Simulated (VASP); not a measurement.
These are PBE GGA + U (Dudarev), VASP's PBE PAW potentials (set 64) (plane waves; VASP) values and carry that method's errors.

A VASP calculation is set up with these files.

File KPOINTS:
```
Automatic mesh
0
Gamma
6 6 9
0 0 0
```

### POSCAR
```
CrO2
1
    4.4835824076    -0.0000000000     0.0000000000
   -0.0000000000     4.4835824076     0.0000000000
    0.0000000000     0.0000000000     2.9807974242
Cr O
2 4
Direct
  0.0000000000   1.0000000000   0.0000000000
  0.5000000000   0.5000000000   0.5000000000
  0.3017493167   0.3017493167   0.0000000000
  0.8017493167   0.1982506833   0.5000000000
  0.1982506833   0.8017493167   0.5000000000
  0.6982506833   0.6982506833   0.0000000000
```

INCAR:
```
LMAXMIX = 4
LDAUTYPE = 2   ! Dudarev
LDAUL = 2 -1
LDAU = T
LASPH = T
MAGMOM = 2.5 2.5 0.0 0.0 0.0 0.0
SIGMA = 0.1   ! width (eV)
EDIFF = 1E-6
LREAL = F   ! projection in real space or not
LDAUU = 3.7 0
SYSTEM = CrO2
NSW = 60
ISMEAR = 1   ! Methfessel-Paxton
ISIF = 3   ! ions, shape and volume
NELM = 100   ! most electronic steps
LWAVE = F
IBRION = 2
GGA = PE   ! PBE
PREC = Accurate
ALGO = Normal   ! blocked Davidson
LORBIT = 10
EDIFFG = -0.02
ISPIN = 2   ! spin-polarised
LDAUPRINT = 1
ENCUT = 520   ! plane-wave cut-off (eV)
LCHARG = F
LDAUJ = 0 0
```

POTCAR, in this order: Cr_pv O (PBE.64 set). Program: vasp_std.

The resulting files:

File OUTCAR:
```
 ion  position               nearest neighbor table
   1  0.000  0.000  0.000-   3 1.91   6 1.91   5 1.95   4 1.95   4 1.95   5 1.95
   2  0.500  0.500  0.500-   4 1.91   5 1.91   3 1.95   6 1.95   3 1.95   6 1.95
   3  0.302  0.302  0.000-   1 1.91   2 1.95   2 1.95
   4  0.802  0.198  0.500-   2 1.91   1 1.95   1 1.95
   5  0.198  0.802  0.500-   2 1.91   1 1.95   1 1.95
   6  0.698  0.698  0.000-   1 1.91   2 1.95   2 1.95
  LATTYP: Found a simple tetragonal cell.
 ALAT       =     4.4835824076
 C/A-ratio  =     0.6648249443
 Subroutine PRICEL returns:
 Original cell was already a primitive cell.
 Subroutine GETGRP returns: Found 16 space group operations
The static configuration has the point symmetry D_2h.
 The point group associated with its full space group is D_4h.
The dynamic configuration has the point symmetry D_2h.
The overall configuration has the point symmetry D_2h.
 Subroutine INISYM returns: Found 16 space group operations
 Subroutine IBZKPT returns following result:
 Found     50 irreducible k-points:

 Following reciprocal coordinates:
            Coordinates               Weight
  0.000000  0.000000  0.000000      1.000000
  0.166667  0.000000  0.000000      4.000000
...
```

File OSZICAR:
```
       N       E                     dE             d eps       ncg     rms          rms(c)
DAV:   1     0.612604653373E+03    0.61260E+03   -0.26630E+04  6216   0.171E+03
DAV:   2     0.511514987227E+01   -0.60749E+03   -0.56718E+03  6906   0.508E+02
DAV:   3    -0.577281921962E+02   -0.62843E+02   -0.60373E+02  7013   0.165E+02
DAV:   4    -0.592144037432E+02   -0.14862E+01   -0.14342E+01  7620   0.249E+01
DAV:   5    -0.592505601034E+02   -0.36156E-01   -0.36135E-01  7569   0.381E+00    0.384E+01
DAV:   6    -0.507608493703E+02    0.84897E+01   -0.12765E+02  7062   0.978E+01    0.361E+01
DAV:   7    -0.453716697391E+02    0.53892E+01   -0.68968E+01  7520   0.837E+01    0.168E+01
DAV:   8    -0.445189200121E+02    0.85275E+00   -0.42162E+00  7188   0.179E+01    0.705E+00
DAV:   9    -0.443490248567E+02    0.16990E+00   -0.17702E+00  8129   0.142E+01    0.362E+00
DAV:  10    -0.443616520909E+02   -0.12627E-01   -0.54530E-01  7681   0.638E+00    0.168E+00
DAV:  11    -0.443689592273E+02   -0.73071E-02   -0.35672E-02  8119   0.129E+00    0.119E+00
DAV:  12    -0.443667077531E+02    0.22515E-02   -0.39726E-03  8165   0.633E-01    0.711E-01
DAV:  13    -0.443658127196E+02    0.89503E-03   -0.64785E-03  8703   0.771E-01    0.230E-01
DAV:  14    -0.443658247695E+02   -0.12050E-04   -0.52159E-04  7970   0.221E-01    0.903E-02
DAV:  15    -0.443658571245E+02   -0.32355E-04   -0.84064E-05  8137   0.634E-02    0.571E-02
DAV:  16    -0.443658905564E+02   -0.33432E-04   -0.67432E-05  7855   0.552E-02    0.501E-02
DAV:  17    -0.443658835817E+02    0.69748E-05   -0.34893E-05  8200   0.650E-02    0.196E-02
DAV:  18    -0.443658857567E+02   -0.21750E-05   -0.16767E-05  8554   0.399E-02    0.128E-02
DAV:  19    -0.443658863861E+02   -0.62943E-06   -0.29847E-06  4616   0.116E-02
   1 F= -.44365886E+02 E0= -.44365679E+02  d E =-.443659E+02  mag=     4.0000
```

### OUTCAR
```
------------------------ aborting loop because EDIFF is reached ----------------------------------------
  FORCE on cell =-STRESS in cart. coord.  units (eV):
  Direction    XX          YY          ZZ          XY          YZ          ZX
  --------------------------------------------------------------------------------------
  Total       -0.0454264     -0.0454264      0.0882430      0.0000000      0.0000000      0.0000000
  in kB       -1.2146069     -1.2146069      2.3594366      0.0000000      0.0000000      0.0000000
  external PRESSURE =      -0.0232590 kB  Pullay stress =       0.0000000 kB
  volume of cell :       59.92
      direct lattice vectors                 reciprocal lattice vectors
     4.483582408  0.000000000  0.000000000     0.223035936  0.000000000  0.000000000
     0.000000000  4.483582408  0.000000000     0.000000000  0.223035936  0.000000000
     0.000000000  0.000000000  2.980797424     0.000000000  0.000000000  0.335480698
 POSITION                                       TOTAL-FORCE (eV/Angst)
 -----------------------------------------------------------------------------------
      0.00000      0.00000      0.00000         0.000000     -0.000000      0.000000
      2.24179      2.24179      1.49040         0.000000     -0.000000      0.000000
      1.35292      1.35292      0.00000        -0.008539     -0.008539      0.000000
      3.59471      0.88887      1.49040        -0.008539      0.008539      0.000000
      0.88887      3.59471      1.49040         0.008539     -0.008539      0.000000
      3.13066      3.13066      0.00000         0.008539      0.008539      0.000000
 -----------------------------------------------------------------------------------
    total drift:                                0.000000      0.000000      0.000000
  FREE ENERGIE OF THE ION-ELECTRON SYSTEM (eV)
  ---------------------------------------------------
  free  energy   TOTEN  =       -44.3658863861 eV

  energy  without entropy=      -44.3652646654  energy(sigma->0) =      -44.36567915

 total charge

# of ion       s       p       d       tot
------------------------------------------
    1        0.353   6.428   3.915  10.696
    2        0.353   6.428   3.915  10.696
    3        1.570   3.451   0.000   5.021
    4        1.570   3.451   0.000   5.021
    5        1.570   3.451   0.000   5.021
    6        1.570   3.451   0.000   5.021
--------------------------------------------------
tot          6.986  26.658   7.830  41.474

 magnetization (x)

# of ion       s       p       d       tot
------------------------------------------
    1        0.029   0.035   2.389   2.452
    2        0.029   0.035   2.389   2.452
    3       -0.006  -0.214   0.000  -0.220
    4       -0.006  -0.214   0.000  -0.220
    5       -0.006  -0.214   0.000  -0.220
    6       -0.006  -0.214   0.000  -0.220
--------------------------------------------------
tot          0.032  -0.786   4.777   4.024

 reached required accuracy - stopping structural energy minimisation
```
(Selected blocks of OUTCAR.)

**OUTCAR**
```
 val. band max:        4.7085484982   @ k =   0.1667   0.0000   0.0000

 cond. band min:       4.7275559791   @ k =   0.3333   0.0000   0.1111


 Fermi energy:         4.7273986344

 spin component 1

 k-point     1 :       0.0000    0.0000    0.0000
  band No.  band energies     occupation
      1     -40.0963      1.00000
      2     -40.0963      1.00000
      3     -40.0397      1.00000
      4     -40.0397      1.00000
      5     -39.8424      1.00000
      6     -39.8311      1.00000
      7     -14.1455      1.00000
      8     -12.4876      1.00000
      9     -12.1431      1.00000
     10     -12.1431      1.00000
     11      -2.4853      1.00000
     12      -1.5614      1.00000
     13      -0.9418      1.00000
     14       0.1120      1.00000
     15       0.1120      1.00000
     16       1.6336      1.00000
     17       1.6336      1.00000
     18       1.9228      1.00000
     19       1.9879      1.00000
     20       2.5426      1.00000
     21       2.5426      1.00000
     22       2.6316      1.00000
     23       3.4403      1.00000
     24       3.6907      1.00000
     25       4.2172      1.00000
     26       4.2172      1.00000
     27       4.8019      0.02549
     28       5.9032     -0.00000
     29       6.0920     -0.00000
     30       8.6796      0.00000
     31       8.6796      0.00000

 k-point     2 :       0.1667    0.0000    0.0000
  band No.  band energies     occupation
      1     -40.0948      1.00000
      2     -40.0947      1.00000
      3     -40.0414      1.00000
      4     -40.0414      1.00000
      5     -39.8417      1.00000
      6     -39.8319      1.00000
      7     -14.0441      1.00000
      8     -12.5705      1.00000
      9     -12.2007      1.00000
     10     -12.1552      1.00000
     11      -2.2958      1.00000
     12      -1.4923      1.00000
     13      -0.7582      1.00000
     14       0.1474      1.00000
     15       0.1790      1.00000
...
```

The moments were started parallel, and other spin orders were not tried in this run.

The compound is CrO2 in the rutile structure. It was relaxed first, which changed the volume by +5 %. The start is the result of an earlier pass. Ferromagnetic CrO2 is a half-metal, so a gapless majority spin is expected; the small distance between the printed band edges comes from the k-mesh and is no gap.
